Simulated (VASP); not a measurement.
# Lanthanum with r2SCAN: from relaxation to properties, part 3 of 5

Aim: relax Lanthanum with r2SCAN, compute its properties on that cell and hold them against experiment. The start is a cell from a database of measured crystal structures.

VASP 6.6.1; r2SCAN; plane waves and PAW (La).

Still holding for the runs below: The k-mesh is coarse for a metal.

So far. Step 3 (Single point with fields (r2SCAN)): In this run the pressure is 0.00 GPa, small enough to go on. Step 4 (Band structure (r2SCAN)): There is no gap at this level.

## Step 5: Total and projected DOS (r2SCAN)

A density of states needs more k-points than a total energy; ISMEAR = -5 takes tetrahedra, and LORBIT projects the states on the PAW spheres. The mesh is finer than in the run before.

Input file INCAR:

```
SYSTEM = La
PREC = Accurate
ENCUT = 400
EDIFF = 1E-06
NELM = 100
ISMEAR = -5
SIGMA = 0.2
LREAL = .FALSE.
ALGO = Normal
METAGGA = R2SCAN
LASPH = .TRUE.
NBANDS = 36
LORBIT = 11
LWAVE = .FALSE.
LCHARG = .FALSE.
KPAR = 4
NEDOS = 2001
```

Input file POSCAR:

```
La
1.0
    3.7570110551      0.0000000000      0.0000000000
   -1.8785055275      3.2536670160      0.0000000000
    0.0000000000      0.0000000000     12.1302474925
La
4
Direct
    0.0000000000      0.0000000000      0.0000000000
    0.0000000000      0.0000000000      0.5000000000
    0.3333333333      0.6666666667      0.7500000000
    0.6666666667      0.3333333333      0.2500000000
```

Input file KPOINTS:

```
Automatic mesh
0
Gamma
10 10 3
0 0 0
```

Potentials, in the order of the species: La (PBE family, release 64).

On the command line:

```sh
$ mpirun -np 4 vasp_std
```

The program printed:

```text
[... set-up lines as in an earlier step ...]
 entering main loop
       N       E                     dE             d eps       ncg     rms          rms(c)
DAV:   1     0.453165912817E+03    0.45317E+03   -0.12438E+04  2016   0.138E+03
DAV:   2    -0.171770636497E+02   -0.47034E+03   -0.45571E+03  2736   0.341E+02
DAV:   3    -0.119245654788E+03   -0.10207E+03   -0.98753E+02  3192   0.182E+02
DAV:   4    -0.130790649715E+03   -0.11545E+02   -0.11125E+02  3872   0.673E+01
DAV:   5    -0.132620543747E+03   -0.18299E+01   -0.17906E+01  4024   0.283E+01    0.599E+00
DAV:   6    -0.118907964186E+03    0.13713E+02   -0.44023E+00  3768   0.149E+01    0.295E+00
DAV:   7    -0.118954916940E+03   -0.46953E-01   -0.48861E-01  4032   0.481E+00    0.124E+00
DAV:   8    -0.118964525031E+03   -0.96081E-02   -0.75383E-02  3904   0.207E+00    0.231E-01
DAV:   9    -0.118965869361E+03   -0.13443E-02   -0.11936E-02  4000   0.828E-01    0.827E-02
DAV:  10    -0.118966326418E+03   -0.45706E-03   -0.25961E-03  4028   0.418E-01    0.209E-02
DAV:  11    -0.118966402106E+03   -0.75688E-04   -0.62723E-04  4032   0.174E-01    0.124E-02
DAV:  12    -0.118966424200E+03   -0.22094E-04   -0.17216E-04  4020   0.922E-02    0.633E-03
DAV:  13    -0.118966429787E+03   -0.55871E-05   -0.48814E-05  3608   0.456E-02    0.282E-03
DAV:  14    -0.118966431321E+03   -0.15342E-05   -0.14298E-05  2780   0.258E-02    0.112E-03
DAV:  15    -0.118966432335E+03   -0.10134E-05   -0.43280E-06  2720   0.152E-02    0.700E-04
DAV:  16    -0.118966432852E+03   -0.51697E-06   -0.13837E-06  2472   0.104E-02
   1 F= -.11896643E+03 E0= -.11896643E+03  d E =0.000000E+00
 -----------------------------------------------------------------------------
|                                                                             |
|           W    W    AA    RRRRR   N    N  II  N    N   GGGG   !!!           |
|           W    W   A  A   R    R  NN   N  II  NN   N  G    G  !!!           |
|           W    W  A    A  R    R  N N  N  II  N N  N  G       !!!           |
|           W WW W  AAAAAA  RRRRR   N  N N  II  N  N N  G  GGG   !            |
|           WW  WW  A    A  R   R   N   NN  II  N   NN  G    G                |
|           W    W  A    A  R    R  N    N  II  N    N   GGGG   !!!           |
|                                                                             |
|     Tetrahedron method does not include variations of the Fermi             |
|     occupations, so forces and stress will be inaccurate. We suggest        |
|     using a different smearing scheme ISMEAR = 1 or 2 for metals in         |
|     relaxations.                                                            |
|                                                                             |
 -----------------------------------------------------------------------------
```

It took 1.7 min on 4 MPI ranks of Intel Xeon Platinum 8488C (Sapphire Rapids), shared host; peak memory 1.1 GiB.

Parts of OUTCAR (step 5):

```text
   k-points           NKPTS =     28   k-points in BZ     NKDIM =     28   number of bands    NBANDS=     36

   NELECT =      44.0000    total number of electrons

 E-fermi :   8.0411

 k-point     1 :       0.0000    0.0000    0.0000
  band No.  band energies     occupation
    ...
     16      -8.5767      2.00000
     17       4.6741      2.00000
     18       6.0510      2.00000
     19       6.0762      2.00000
     20       6.1788      2.00000
     21       8.5130      0.00000
     22       8.6743      0.00000
     23       9.3924      0.00000
     24       9.3924      0.00000
     25       9.4723      0.00000
    ...

  Total        0.6088946      0.6088946     -0.2980355      0.0000000      0.0000000     -0.0000000
  in kB        6.5791144      6.5791144     -3.2202775      0.0000000      0.0000000     -0.0000000
  external PRESSURE =       3.3126505 kB  Pullay stress =       0.0000000 kB

 POSITION                                       TOTAL-FORCE (eV/Angst)
 -----------------------------------------------------------------------------------
      0.00000      0.00000      0.00000        -0.000000      0.000000     -0.000000
      0.00000      0.00000      6.06512        -0.000000      0.000000     -0.000000
     -0.00000      2.16911      9.09769         0.000000      0.000000      0.000000
      1.87851      1.08456      3.03256        -0.000000      0.000000      0.000000
 -----------------------------------------------------------------------------------
    total drift:                                0.000000      0.000000      0.000000

  FREE ENERGIE OF THE ION-ELECTRON SYSTEM (eV)
  ---------------------------------------------------
  free  energy   TOTEN  =      -118.9664328517 eV

  energy  without entropy=     -118.9664328517  energy(sigma->0) =     -118.96643285

[... 7 parts as in an earlier step ...]

[... 9 further parts left out ...]
```

With tetrahedra the forces and stress of a metal are not exact derivatives of the energy.

This step gave:

```yaml
irreducible_k_points: 28
free_energy_toten: -118.9664 eV
fermi_energy: 8.041 eV
pressure: 0.3313 GPa
dos_at_the_fermi_level: 8.871 states/eV/cell
```

The density of states has structure finer than the step of the table below, so its rows give means over 0.25 eV, whole bins alone (the curve runs from -12.0 to 1.02 eV). Peaks (eV: height): total -1.221: 9.43, -0.798: 8.27, -0.435: 7.28, 0.109: 9.24, 0.835: 10.2; La d -1.221: 2.80, -0.798: 2.80, -0.435: 2.57, 0.109: 3.03, 0.835: 3.07; La f 0.109: 0.872, 0.835: 1.88.

States under -12.0 eV and over 1.0 eV are left out. Density of states against energy, zero at the Fermi level; means over each step; values in states/eV/cell:

| energy (eV) | total | La d | La f |
| --- | --- | --- | --- |
| -3.50 | 1.6e-4 | 0 | 0 |
| -3.25 | 0.0522 | 0 | 0 |
| -3.00 | 0.268 | 4.3e-4 | 0 |
| -2.75 | 0.303 | 0.00231 | 0 |
| -2.50 | 0.429 | 0.00640 | 0 |
| -2.25 | 0.630 | 0.0211 | 4.1e-4 |
| -2.00 | 1.23 | 0.166 | 0.00385 |
| -1.75 | 4.57 | 1.08 | 0.0312 |
| -1.50 | 6.45 | 1.72 | 0.0679 |
| -1.25 | 7.80 | 2.26 | 0.134 |
| -1.00 | 6.40 | 2.03 | 0.141 |
| -0.75 | 6.84 | 2.36 | 0.192 |
| -0.50 | 5.96 | 2.12 | 0.239 |
| -0.25 | 4.70 | 1.61 | 0.256 |
| 0.00 | 6.54 | 2.16 | 0.516 |
| 0.25 | 6.32 | 2.08 | 0.693 |
| 0.50 | 5.96 | 1.94 | 0.825 |
| 0.75 | 7.97 | 2.45 | 1.43 |

The finer mesh and the other smearing move the Fermi level by +0.08 eV from the 7×7×2 run, one measure of the sampling error in the zero of the bands above. Of the states within 0.3 eV of the Fermi level, the largest shares in the PAW spheres are La d 33 % and La f 9 %. The rest lies in smaller channels or between the spheres.

## Step 6: Volume scan with r2SCAN

An equation of state needs energies on both sides of the minimum, all on one mesh and cutoff.

Input file INCAR:

```
SYSTEM = La
PREC = Accurate
ENCUT = 400
EDIFF = 1E-06
NELM = 100
ISMEAR = 1
SIGMA = 0.2
LREAL = .FALSE.
ALGO = Normal
METAGGA = R2SCAN
LASPH = .TRUE.
NBANDS = 28
LORBIT = 11
LWAVE = .FALSE.
LCHARG = .FALSE.
KPAR = 4
ISIF = 2
```

Input file POSCAR:

```
La
1.0
    3.6803158399      0.0000000000      0.0000000000
   -1.8401579199      3.1872470113      0.0000000000
    0.0000000000      0.0000000000     11.8826219389
La
4
Direct
    0.0000000000      0.0000000000      0.0000000000
    0.0000000000      0.0000000000      0.5000000000
    0.3333333333      0.6666666667      0.7500000000
    0.6666666667      0.3333333333      0.2500000000
```

Input file KPOINTS:

```
Automatic mesh
0
Gamma
7 7 2
0 0 0
```

On the command line:

```sh
$ mpirun -np 4 vasp_std
```

The program printed:

```text
[... set-up lines as in an earlier step ...]
 entering main loop
       N       E                     dE             d eps       ncg     rms          rms(c)
DAV:   1     0.450160294434E+03    0.45016E+03   -0.13041E+04   896   0.181E+03
DAV:   2    -0.713873017067E+01   -0.45730E+03   -0.44993E+03  1320   0.438E+02
DAV:   3    -0.117028483767E+03   -0.10989E+03   -0.10821E+03  1572   0.258E+02
DAV:   4    -0.130852832513E+03   -0.13824E+02   -0.13556E+02  1664   0.922E+01
DAV:   5    -0.132869359123E+03   -0.20165E+01   -0.19636E+01  1768   0.329E+01    0.617E+00
DAV:   6    -0.118927233704E+03    0.13942E+02   -0.44053E+00  1560   0.148E+01    0.305E+00
DAV:   7    -0.118956471146E+03   -0.29237E-01   -0.42455E-01  1784   0.577E+00    0.142E+00
DAV:   8    -0.118960183516E+03   -0.37124E-02   -0.71593E-02  1576   0.181E+00    0.382E-01
DAV:   9    -0.118960478143E+03   -0.29463E-03   -0.60844E-03  1760   0.667E-01    0.119E-01
DAV:  10    -0.118960768909E+03   -0.29077E-03   -0.78172E-04  1688   0.192E-01    0.190E-02
DAV:  11    -0.118960788282E+03   -0.19373E-04   -0.11550E-04  1712   0.809E-02    0.885E-03
DAV:  12    -0.118960783784E+03    0.44975E-05   -0.11762E-05  1392   0.254E-02    0.467E-03
DAV:  13    -0.118960780686E+03    0.30982E-05   -0.88967E-07   912   0.145E-02    0.119E-03
DAV:  14    -0.118960780015E+03    0.67094E-06   -0.35325E-07   832   0.108E-02
   1 F= -.11896078E+03 E0= -.11896172E+03  d E =0.282629E-02
```

Wall time 35 s (4 MPI ranks); peak memory 0.92 GiB; 2 min of CPU time.

Parts of OUTCAR (step 6):

```text
   ENCUT  =  400.0 eV  29.40 Ry    5.42 a.u.   6.00  6.00 19.38*2*pi/ulx,y,z

   NELECT =      44.0000    total number of electrons

 E-fermi :   8.5966

 k-point     1 :       0.0000    0.0000    0.0000
  band No.  band energies     occupation
    ...
     16      -7.7515      2.00000
     17       5.3689      2.00000
     18       6.7221      2.00000
     19       6.7780      2.00000
     20       6.7802      2.00000
     21       9.1855     -0.00025
     22       9.3560     -0.00000
     23      10.0258     -0.00000
     24      10.0340     -0.00000
     25      10.1240     -0.00000
    ...

  Total        1.4616603      1.4616603      1.4878675      0.0000000     -0.0000000      0.0000000
  in kB       16.8013413     16.8013413     17.1025849      0.0000000     -0.0000000      0.0000000
  external PRESSURE =      16.9017558 kB  Pullay stress =       0.0000000 kB

 POSITION                                       TOTAL-FORCE (eV/Angst)
 -----------------------------------------------------------------------------------
      0.00000      0.00000      0.00000        -0.000000      0.000000     -0.000000
      0.00000      0.00000      5.94131        -0.000000      0.000000     -0.000000
     -0.00000      2.12483      8.91197        -0.000000      0.000000      0.000000
      1.84016      1.06242      2.97066         0.000000      0.000000      0.000000
 -----------------------------------------------------------------------------------
    total drift:                               -0.000000      0.000000      0.000000

  FREE ENERGIE OF THE ION-ELECTRON SYSTEM (eV)
  ---------------------------------------------------
  free  energy   TOTEN  =      -118.9607800151 eV

  energy  without entropy=     -118.9636063069  energy(sigma->0) =     -118.96172211

[... 3 parts as in an earlier step ...]

[... 13 further parts left out ...]
```

The scan keeps the cell's shape and the fractional positions fixed.

Numbers from this step:

```
electronic steps        : 14
bands                   : 28
irreducible k points    : 16
free energy (TOTEN)     : -118.9608 eV
energy at zero smearing : -118.9617 eV
Fermi energy            : 8.597 eV
pressure                : 1.690 GPa
```

The pressure here is 1.69 GPa.

## Step 7: Volume scan with r2SCAN (run 2)

INCAR is that of step 6.

Input file POSCAR:

```
La
1.0
    3.7062344110      0.0000000000      0.0000000000
   -1.8531172054      3.2096931523      0.0000000000
    0.0000000000      0.0000000000     11.9663051322
La
4
Direct
    0.0000000000      0.0000000000      0.0000000000
    0.0000000000      0.0000000000      0.5000000000
    0.3333333333      0.6666666667      0.7500000000
    0.6666666667      0.3333333333      0.2500000000
```

KPOINTS is that of step 6.

On the command line:

```sh
$ mpirun -np 4 vasp_std
```

The program printed:

```text
[... set-up lines as in an earlier step ...]
 entering main loop
       N       E                     dE             d eps       ncg     rms          rms(c)
DAV:   1     0.439082430473E+03    0.43908E+03   -0.13016E+04   936   0.179E+03
DAV:   2    -0.158803593757E+02   -0.45496E+03   -0.44764E+03  1360   0.433E+02
DAV:   3    -0.118316191794E+03   -0.10244E+03   -0.10076E+03  1576   0.247E+02
DAV:   4    -0.130892705906E+03   -0.12577E+02   -0.12276E+02  1672   0.851E+01
DAV:   5    -0.132859971054E+03   -0.19673E+01   -0.18879E+01  1768   0.326E+01    0.600E+00
DAV:   6    -0.118947212213E+03    0.13913E+02   -0.44342E+00  1536   0.148E+01    0.300E+00
DAV:   7    -0.118980898418E+03   -0.33686E-01   -0.45105E-01  1752   0.574E+00    0.141E+00
DAV:   8    -0.118986118657E+03   -0.52202E-02   -0.82546E-02  1624   0.196E+00    0.342E-01
DAV:   9    -0.118986237030E+03   -0.11837E-03   -0.82240E-03  1752   0.796E-01    0.161E-01
DAV:  10    -0.118986521426E+03   -0.28440E-03   -0.11765E-03  1672   0.242E-01    0.355E-02
DAV:  11    -0.118986564350E+03   -0.42925E-04   -0.14587E-04  1712   0.950E-02    0.139E-02
DAV:  12    -0.118986569040E+03   -0.46896E-05   -0.66719E-05  1656   0.485E-02    0.654E-03
DAV:  13    -0.118986565684E+03    0.33560E-05   -0.41604E-06  1216   0.184E-02    0.246E-03
DAV:  14    -0.118986564069E+03    0.16153E-05   -0.50602E-07   848   0.999E-03    0.948E-04
DAV:  15    -0.118986563463E+03    0.60561E-06   -0.26736E-07   760   0.972E-03
   1 F= -.11898656E+03 E0= -.11898807E+03  d E =0.453351E-02
```

Wall time 41 s (4 MPI ranks); peak memory 0.91 GiB; 2.4 min of CPU time.

OUTCAR, selected parts (step 7):

```text
   ENCUT  =  400.0 eV  29.40 Ry    5.42 a.u.   6.04  6.04 19.51*2*pi/ulx,y,z

   NELECT =      44.0000    total number of electrons

 E-fermi :   8.3772

 k-point     1 :       0.0000    0.0000    0.0000
  band No.  band energies     occupation
    ...
     16      -8.0374      2.00000
     17       5.1257      2.00000
     18       6.5299      2.00000
     19       6.5327      2.00000
     20       6.5348      2.00000
     21       8.9529     -0.00036
     22       9.1176     -0.00000
     23       9.8072     -0.00000
     24       9.8176     -0.00000
     25       9.9023     -0.00000
    ...

  Total        0.9506317      0.9506317      0.9713658      0.0000000     -0.0000000      0.0000000
  in kB       10.6995717     10.6995717     10.9329387      0.0000000     -0.0000000      0.0000000
  external PRESSURE =      10.7773607 kB  Pullay stress =       0.0000000 kB

 POSITION                                       TOTAL-FORCE (eV/Angst)
 -----------------------------------------------------------------------------------
      0.00000      0.00000      0.00000         0.000000     -0.000000      0.000000
      0.00000      0.00000      5.98315         0.000000     -0.000000      0.000000
     -0.00000      2.13980      8.97473        -0.000000     -0.000000      0.000000
      1.85312      1.06990      2.99158         0.000000      0.000000     -0.000000
 -----------------------------------------------------------------------------------
    total drift:                                0.000000      0.000000      0.000000

  FREE ENERGIE OF THE ION-ELECTRON SYSTEM (eV)
  ---------------------------------------------------
  free  energy   TOTEN  =      -118.9865634631 eV

  energy  without entropy=     -118.9910969780  energy(sigma->0) =     -118.98807463

[... 4 parts as in an earlier step ...]

[... 12 further parts left out ...]
```

Numbers from this step:

* electronic steps: 15
* free energy (TOTEN): -118.9866 eV
* energy at zero smearing: -118.9881 eV
* Fermi energy: 8.377 eV
* pressure: 1.078 GPa

The pressure falls from 1.69 to 1.08 GPa.

The run ends at a pressure of 1.08 GPa.

## Step 8: Volume scan with r2SCAN (run 3)

INCAR is that of step 7.

Input file POSCAR:

```
La
1.0
    3.7317954560      0.0000000000      0.0000000000
   -1.8658977280      3.2318296666      0.0000000000
    0.0000000000      0.0000000000     12.0488339825
La
4
Direct
    0.0000000000      0.0000000000      0.0000000000
    0.0000000000      0.0000000000      0.5000000000
    0.3333333333      0.6666666667      0.7500000000
    0.6666666667      0.3333333333      0.2500000000
```

KPOINTS is that of step 7.

On the command line:

```sh
$ mpirun -np 4 vasp_std
```

The program printed:

```text
[... set-up lines as in an earlier step ...]
 entering main loop
       N       E                     dE             d eps       ncg     rms          rms(c)
DAV:   1     0.441179784966E+03    0.44118E+03   -0.12808E+04   904   0.175E+03
DAV:   2    -0.101856539844E+02   -0.45137E+03   -0.44392E+03  1312   0.435E+02
DAV:   3    -0.117203287493E+03   -0.10702E+03   -0.10529E+03  1544   0.256E+02
DAV:   4    -0.130732933382E+03   -0.13530E+02   -0.13218E+02  1680   0.886E+01
[...]
DAV:  12    -0.119001500580E+03    0.37461E-05   -0.21226E-05  1416   0.316E-02    0.523E-03
DAV:  13    -0.119001496013E+03    0.45669E-05   -0.17263E-06  1016   0.180E-02    0.117E-03
DAV:  14    -0.119001495969E+03    0.43648E-07   -0.47430E-07   856   0.138E-02
   1 F= -.11900150E+03 E0= -.11900358E+03  d E =0.624807E-02
```

The job ended after 36 s (4 MPI ranks; peak memory 0.93 GiB).

OUTCAR, selected parts (step 8):

```text
  Total        0.4621987      0.4621987      0.4835579      0.0000000     -0.0000000      0.0000000
  in kB        5.0959832      5.0959832      5.3314795      0.0000000     -0.0000000      0.0000000
  external PRESSURE =       5.1744820 kB  Pullay stress =       0.0000000 kB

 POSITION                                       TOTAL-FORCE (eV/Angst)
 -----------------------------------------------------------------------------------
      0.00000      0.00000      0.00000         0.000000      0.000000     -0.000000
      0.00000      0.00000      6.02442        -0.000000      0.000000     -0.000000
     -0.00000      2.15455      9.03663        -0.000000      0.000000      0.000000
      1.86590      1.07728      3.01221         0.000000     -0.000000      0.000000
 -----------------------------------------------------------------------------------
    total drift:                               -0.000000      0.000000      0.000000

  FREE ENERGIE OF THE ION-ELECTRON SYSTEM (eV)
  ---------------------------------------------------
  free  energy   TOTEN  =      -119.0014959694 eV

  energy  without entropy=     -119.0077440407  energy(sigma->0) =     -119.00357866

[... 1 part as in an earlier step ...]

[... 2 further parts left out ...]
[key lines of the parts left out:]
E-fermi :   8.1666
```

The pressure falls from 1.08 to 0.52 GPa.

The run ends at a pressure of 0.52 GPa.

[end of part 3 of 5]

[Lines on the potential files, build, host, timing and source positions are cut from VASP's logs without a mark.]

[Logs are printed without paths, hosts, clocks, repeated set-up lines and the standing remarks that a program may print on its own settings, such as how far it seeks lower states.]

[Hosts, paths, dates, database ids (printed as entryN), source tags and the programs' standing remarks are cut or masked in the printed files.]

[A measured line is paired with the nearest computed mode of its activity, which favours agreement.]

[In band tables of VASP the shares of atoms and orbitals are scaled to a sum of 1 inside the atoms' spheres.]
